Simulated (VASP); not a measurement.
All values below come from PBEsol GGA, VASP's PBE PAW potentials (set 64) (plane waves; VASP 6.6.1).

VASP input:

### POSCAR
```
SiO2(110) slab
1.0
  5.9308757982   0.0000000000   0.0000000000
  0.0000000000   2.6841560253   0.0000000000
  0.0000000000   0.0000000000  26.9111367504
O Si
16 8
direct
  0.2500000000   0.0000000000   0.2895456704
  0.7500000000   0.0000000000   0.4037738196
  0.5650670671   0.5000000000   0.3302556856
  0.9349329329   0.5000000000   0.3302556856
  0.2500000000   0.0000000000   0.3758053014
  0.2500000000   0.0000000000   0.5106298731
  0.0540207378   0.5000000000   0.4441145826
  0.4459792622   0.5000000000   0.4441145826
  0.7500000000   0.0000000000   0.4893701269
  0.7500000000   0.0000000000   0.6241946986
  0.5540207378   0.5000000000   0.5558854174
  0.9459792622   0.5000000000   0.5558854174
  0.2500000000   0.0000000000   0.5962261804
  0.0650670671   0.5000000000   0.6697443144
  0.4349329329   0.5000000000   0.6697443144
  0.7500000000   0.0000000000   0.7104543296
  0.7500000000   0.0000000000   0.3408176034
  0.2500000000   0.5000000000   0.3267715279
  0.2500000000   0.0000000000   0.4407527395
  0.7500000000   0.5000000000   0.4481058905
  0.7500000000   0.0000000000   0.5592472605
  0.2500000000   0.5000000000   0.5518941095
  0.2500000000   0.0000000000   0.6591823966
  0.7500000000   0.5000000000   0.6732284721
```

### INCAR
```
SYSTEM = SiO2(110) slab
PREC = Normal
ENCUT = 450
EDIFF = 1E-5
NELM = 100
ALGO = Normal
LREAL = Auto
LASPH = .TRUE.
ISMEAR = 0
SIGMA = 0.05
GGA = PS
LWAVE = .TRUE.
LCHARG = .FALSE.
NELMIN = 4
LDIPOL = .TRUE.
IDIPOL = 3
DIPOL = 0.5 0.5 0.5
IBRION = 2
ISIF = 2
NSW = 120
EDIFFG = -0.03
```

File KPOINTS:
```
Automatic mesh
0
Gamma
4 7 1
0 0 0
```

POTCAR, in this order: O Si (PBE.64 set). Program: vasp_std.

The run wrote:

File OUTCAR:
```
 ion  position               nearest neighbor table
   1  0.250  0.000  0.290-  18 1.67  18 1.67
   2  0.750  0.000  0.404-  17 1.69  20 1.80  20 1.80
   3  0.565  0.500  0.330-  17 1.76  17 1.76  18 1.87
   4  0.935  0.500  0.330-  17 1.76  17 1.76  18 1.87
   5  0.250  0.000  0.376-  19 1.75  18 1.88  18 1.88
   6  0.250  0.000  0.511-  22 1.74  22 1.74  19 1.88
   7  0.054  0.500  0.444-  19 1.78  19 1.78  20 1.81
   8  0.446  0.500  0.444-  19 1.78  19 1.78  20 1.81
   9  0.750  0.000  0.489-  20 1.74  20 1.74  21 1.88
  10  0.750  0.000  0.624-  21 1.75  24 1.88  24 1.88
  11  0.554  0.500  0.556-  21 1.78  21 1.78  22 1.81
  12  0.946  0.500  0.556-  21 1.78  21 1.78  22 1.81
  13  0.250  0.000  0.596-  23 1.69  22 1.80  22 1.80
  14  0.065  0.500  0.670-  23 1.76  23 1.76  24 1.87
  15  0.435  0.500  0.670-  23 1.76  23 1.76  24 1.87
  16  0.750  0.000  0.710-  24 1.67  24 1.67
  17  0.750  0.000  0.341-   2 1.69   3 1.76   4 1.76   3 1.76   4 1.76
  18  0.250  0.500  0.327-   1 1.67   1 1.67   4 1.87   3 1.87   5 1.88   5 1.88
  19  0.250  0.000  0.441-   5 1.75   7 1.78   8 1.78   7 1.78   8 1.78   6 1.88
  20  0.750  0.500  0.448-   9 1.74   9 1.74   2 1.80   2 1.80   8 1.81   7 1.81
  21  0.750  0.000  0.559-  10 1.75  11 1.78  12 1.78  11 1.78  12 1.78   9 1.88
  22  0.250  0.500  0.552-   6 1.74   6 1.74  13 1.80  13 1.80  12 1.81  11 1.81
  23  0.250  0.000  0.659-  13 1.69  14 1.76  15 1.76  14 1.76  15 1.76
  24  0.750  0.500  0.673-  16 1.67  16 1.67  14 1.87  15 1.87  10 1.88  10 1.88
  LATTYP: Found a simple orthorhombic cell.
 ALAT       =     2.6841560253
 B/A-ratio  =     2.2095868281
 C/A-ratio  =    10.0259211822
 Subroutine PRICEL returns:
 Original cell was already a primitive cell.
 Subroutine GETGRP returns: Found  8 space group operations
The static configuration has the point symmetry C_2h.
 The point group associated with its full space group is D_2h.
The dynamic configuration has the point symmetry C_2h.
 Subroutine INISYM returns: Found  8 space group operations
 Subroutine IBZKPT returns following result:
 Found     12 irreducible k-points:

 Following reciprocal coordinates:
            Coordinates               Weight
  0.000000  0.000000  0.000000      1.000000
  0.250000  0.000000  0.000000      2.000000
  0.500000  0.000000  0.000000      1.000000
  0.000000  0.142857  0.000000      2.000000
  0.250000  0.142857  0.000000      4.000000
  0.500000  0.142857  0.000000      2.000000
  0.000000  0.285714  0.000000      2.000000
  0.250000  0.285714  0.000000      4.000000
  0.500000  0.285714  0.000000      2.000000
  0.000000  0.428571  0.000000      2.000000
  0.250000  0.428571  0.000000      4.000000
  0.500000  0.428571  0.000000      2.000000
   k-points           NKPTS =     12   k-points in BZ     NKDIM =     12   number of bands    NBANDS=     77
   number of dos      NEDOS =    301   number of ions     NIONS =     24
   total plane-waves  NPLWV =  62720
   dimension x,y,z NGX =    32 NGY =   14 NGZ =  140
   dimension x,y,z NGXF=    64 NGYF=   28 NGZF=  280
   ions per type =              16   8
   PREC   = normal    normal or accurate (medium, high low for compatibility)
   ISTART =      0    job   : 0-new  1-cont  2-samecut
   ICHARG =      2    charge: 1-file 2-atom 10-const
   ISPIN  =      1    spin polarized calculation?
   LNONCOLLINEAR =      F non collinear calculations
   LSORBIT =      F    spin-orbit coupling
   INIWAV =      1    electr: 0-lowe 1-rand  2-diag
   ENCUT  =  450.0 eV  33.07 Ry    5.75 a.u.  10.26  4.64 46.55*2*pi/ulx,y,z
   NELM   =    100;   NELMIN=  4; NELMDL= -5     # of ELM steps
   EDIFF  = 0.1E-04   stopping-criterion for ELM
   LREAL  =      T    real-space projection
   NLSPLINE    = F    spline interpolate recip. space projectors
   LMAXMIX     =    2 max onsite mixed and CHGCAR
   VOSKOWN=      0    Vosko Wilk Nusair interpolation
   EDIFFG = -.3E-01   stopping-criterion for IOM
   NSW    =    120    number of steps for IOM
...
```

### OSZICAR
```
       N       E                     dE             d eps       ncg     rms          rms(c)
DAV:   1     0.107165220719E+04    0.10717E+04   -0.59821E+04  1944   0.132E+03
DAV:   2    -0.920663120920E+02   -0.11637E+04   -0.11294E+04  2450   0.352E+02
DAV:   3    -0.209082821770E+03   -0.11702E+03   -0.11641E+03  2160   0.120E+02
DAV:   4    -0.211811388442E+03   -0.27286E+01   -0.27207E+01  2200   0.202E+01
DAV:   5    -0.211886595244E+03   -0.75207E-01   -0.75097E-01  2144   0.316E+00    0.338E+01
DAV:   6    -0.193675373874E+03    0.18211E+02   -0.73541E+01  2064   0.307E+01    0.158E+01
DAV:   7    -0.193469277245E+03    0.20610E+00   -0.33637E+00  2248   0.689E+00    0.598E+00
DAV:   8    -0.193364435414E+03    0.10484E+00   -0.35361E-01  2152   0.223E+00    0.250E+00
DAV:   9    -0.193341265654E+03    0.23170E-01   -0.54161E-02  2200   0.142E+00    0.521E-01
DAV:  10    -0.193345771775E+03   -0.45061E-02   -0.24422E-02  2224   0.643E-01    0.350E-01
DAV:  11    -0.193346976112E+03   -0.12043E-02   -0.29498E-03  2136   0.216E-01    0.159E-01
DAV:  12    -0.193348375465E+03   -0.13994E-02   -0.73774E-04  2099   0.105E-01    0.320E-02
DAV:  13    -0.193348907888E+03   -0.53242E-03   -0.16652E-04  2224   0.485E-02    0.380E-02
DAV:  14    -0.193349215514E+03   -0.30763E-03   -0.75741E-05  1878   0.315E-02    0.102E-02
DAV:  15    -0.193349343869E+03   -0.12836E-03   -0.15261E-05  1480   0.187E-02    0.665E-03
DAV:  16    -0.193349455877E+03   -0.11201E-03   -0.14946E-05  1465   0.134E-02    0.773E-03
DAV:  17    -0.193349507678E+03   -0.51801E-04   -0.66447E-06  1374   0.124E-02    0.323E-03
DAV:  18    -0.193349532118E+03   -0.24441E-04   -0.36862E-06  1371   0.692E-03    0.227E-03
DAV:  19    -0.193349546477E+03   -0.14359E-04   -0.16777E-06  1352   0.683E-03    0.160E-03
DAV:  20    -0.193349567053E+03   -0.20576E-04   -0.17989E-06  1347   0.425E-03    0.116E-03
DAV:  21    -0.193349569506E+03   -0.24532E-05   -0.32415E-07  1320   0.208E-03
   1 F= -.19334957E+03 E0= -.19334957E+03  d E =-.193350E+03
       N       E                     dE             d eps       ncg     rms          rms(c)
DAV:   1    -0.193349573763E+03   -0.67099E-05   -0.30892E-01  1918   0.234E+00    0.155E-01
DAV:   2    -0.193349880249E+03   -0.30649E-03   -0.56786E-03  2152   0.317E-01    0.625E-02
DAV:   3    -0.193349790710E+03    0.89539E-04   -0.28472E-04  2168   0.991E-02    0.379E-02
DAV:   4    -0.193349745084E+03    0.45625E-04   -0.80171E-05  2158   0.643E-02    0.143E-02
DAV:   5    -0.193349734767E+03    0.10317E-04   -0.44715E-05  2035   0.516E-02    0.659E-03
DAV:   6    -0.193349735239E+03   -0.47241E-06   -0.25361E-05  1603   0.268E-02
   2 F= -.19334974E+03 E0= -.19334974E+03  d E =-.165733E-03
       N       E                     dE             d eps       ncg     rms          rms(c)
DAV:   1    -0.193349970471E+03   -0.23570E-03   -0.56421E-02  1918   0.998E-01    0.674E-02
DAV:   2    -0.193350029187E+03   -0.58716E-04   -0.10354E-03  2147   0.136E-01    0.279E-02
DAV:   3    -0.193350015210E+03    0.13977E-04   -0.54886E-05  2128   0.419E-02    0.164E-02
DAV:   4    -0.193350008764E+03    0.64462E-05   -0.12602E-05  1379   0.244E-02
   3 F= -.19335001E+03 E0= -.19335001E+03  d E =-.439257E-03
       N       E                     dE             d eps       ncg     rms          rms(c)
DAV:   1    -0.193350008286E+03    0.69237E-05   -0.28581E-04  1928   0.728E-02    0.585E-03
DAV:   2    -0.193350008419E+03   -0.13331E-06   -0.87818E-06  1321   0.156E-02    0.310E-03
DAV:   3    -0.193350008357E+03    0.62209E-07   -0.14259E-06  1235   0.592E-03    0.217E-03
DAV:   4    -0.193350008316E+03    0.40796E-07   -0.67869E-07  1318   0.535E-03
   4 F= -.19335001E+03 E0= -.19335001E+03  d E =-.438810E-03
```

### OUTCAR
```
------------------------ aborting loop because EDIFF is reached ----------------------------------------
  FORCE on cell =-STRESS in cart. coord.  units (eV):
  Direction    XX          YY          ZZ          XY          YZ          ZX
  --------------------------------------------------------------------------------------
  Total        0.3469595    -12.9059113     -1.7378418      0.0000000      0.0000000      0.0000000
  in kB        1.2975699    -48.2659245     -6.4992342      0.0000000      0.0000000      0.0000000
  external PRESSURE =     -17.8225296 kB  Pullay stress =       0.0000000 kB
  volume of cell :      428.41
      direct lattice vectors                 reciprocal lattice vectors
     5.930875798  0.000000000  0.000000000     0.168609162  0.000000000  0.000000000
     0.000000000  2.684156025  0.000000000     0.000000000  0.372556584  0.000000000
     0.000000000  0.000000000 26.911136750     0.000000000  0.000000000  0.037159337
 POSITION                                       TOTAL-FORCE (eV/Angst)
 -----------------------------------------------------------------------------------
      1.48272      0.00000      7.79308         0.000000     -0.000000     -0.028798
      4.44816      0.00000     10.86605         0.000000     -0.000000     -0.019055
      3.35119      1.34208      8.88800         0.000799     -0.000000      0.001635
      5.54513      1.34208      8.88800        -0.000799     -0.000000      0.001635
      1.48272      0.00000     10.11161         0.000000     -0.000000     -0.021920
      1.48272      0.00000     13.74144        -0.000000     -0.000000      0.020845
      0.32075      1.34208     11.95290         0.005382      0.000000      0.014381
      2.64469      1.34208     11.95290        -0.005382     -0.000000      0.014381
      4.44816      0.00000     13.16970         0.000000     -0.000000     -0.020845
      4.44816      0.00000     16.79953        -0.000000     -0.000000      0.021920
      3.28619      1.34208     14.95824         0.005382     -0.000000     -0.014381
      5.61013      1.34208     14.95824        -0.005382     -0.000000     -0.014381
      1.48272      0.00000     16.04509         0.000000     -0.000000      0.019055
      0.38575      1.34208     18.02314         0.000799     -0.000000     -0.001635
      2.57969      1.34208     18.02314        -0.000799     -0.000000     -0.001635
      4.44816      0.00000     19.11806         0.000000     -0.000000      0.028798
      4.44816      0.00000      9.17117         0.000000     -0.000000      0.007096
      1.48272      1.34208      8.79262         0.000000      0.000000      0.017391
      1.48272      0.00000     11.86042         0.000000     -0.000000     -0.002882
      4.44816      1.34208     12.05830         0.000000     -0.000000      0.018390
      4.44816      0.00000     15.05072        -0.000000     -0.000000      0.002882
      1.48272      1.34208     14.85283         0.000000      0.000000     -0.018390
      1.48272      0.00000     17.73997         0.000000     -0.000000     -0.007096
      4.44816      1.34208     18.11852         0.000000     -0.000000     -0.017391
 -----------------------------------------------------------------------------------
    total drift:                                0.000000      0.000000     -0.000000
  FREE ENERGIE OF THE ION-ELECTRON SYSTEM (eV)
  ---------------------------------------------------
  free  energy   TOTEN  =      -193.3500083164 eV

  energy  without entropy=     -193.3500083164  energy(sigma->0) =     -193.35000832

 reached required accuracy - stopping structural energy minimisation
```
(Selected blocks of OUTCAR.)

File CONTCAR:
```
SiO2(110) slab
   1.00000000000000
     5.9308757981999998    0.0000000000000000    0.0000000000000000
     0.0000000000000000    2.6841560253000001    0.0000000000000000
     0.0000000000000000    0.0000000000000000   26.9111367504000008
  O               Si
    16     8
Direct
     0.2500000000000000    0.0000000000000000    0.2895856236995415
     0.7500000000000000    0.0000000000000000    0.4037750827475063
     0.5650406995344902    0.5000000000000000    0.3302721212596677
     0.9349593004655098    0.5000000000000000    0.3302721212596677
     0.2500000000000000    0.0000000000000000    0.3757407295245239
     0.2500000000000000    0.0000000000000000    0.5106227525822935
     0.0540811556844451    0.5000000000000000    0.4441618110371753
     0.4459188443155549    0.5000000000000000    0.4441618110371753
     0.7500000000000000    0.0000000000000000    0.4893772474177064
     0.7500000000000000    0.0000000000000000    0.6242592704754760
     0.5540811556844450    0.5000000000000000    0.5558381889628247
     0.9459188443155550    0.5000000000000000    0.5558381889628247
     0.2500000000000000    0.0000000000000000    0.5962249172524937
     0.0650406995344902    0.5000000000000000    0.6697278787403323
     0.4349593004655098    0.5000000000000000    0.6697278787403323
     0.7500000000000000    0.0000000000000000    0.7104143763004584
     0.7500000000000000    0.0000000000000000    0.3407945803973083
     0.2500000000000000    0.5000000000000000    0.3267278271340670
     0.2500000000000000    0.0000000000000000    0.4407253719298300
     0.7500000000000000    0.5000000000000000    0.4480785310573367
     0.7500000000000000    0.0000000000000000    0.5592746280701701
     0.2500000000000000    0.5000000000000000    0.5519214689426633
     0.2500000000000000    0.0000000000000000    0.6592054196026916
     0.7500000000000000    0.5000000000000000    0.6732721728659331
```

Only the atoms were relaxed, and the cell was held fixed (ISIF = 2). The stress left in it holds the surfaces' own stress as well as a Pulay error from the finite cut-off, and is averaged over a cell that includes the vacuum.

The cell is a thin slab with vacuum, built from SiO2 (rutile, stishovite, a high-pressure form): (110) face.
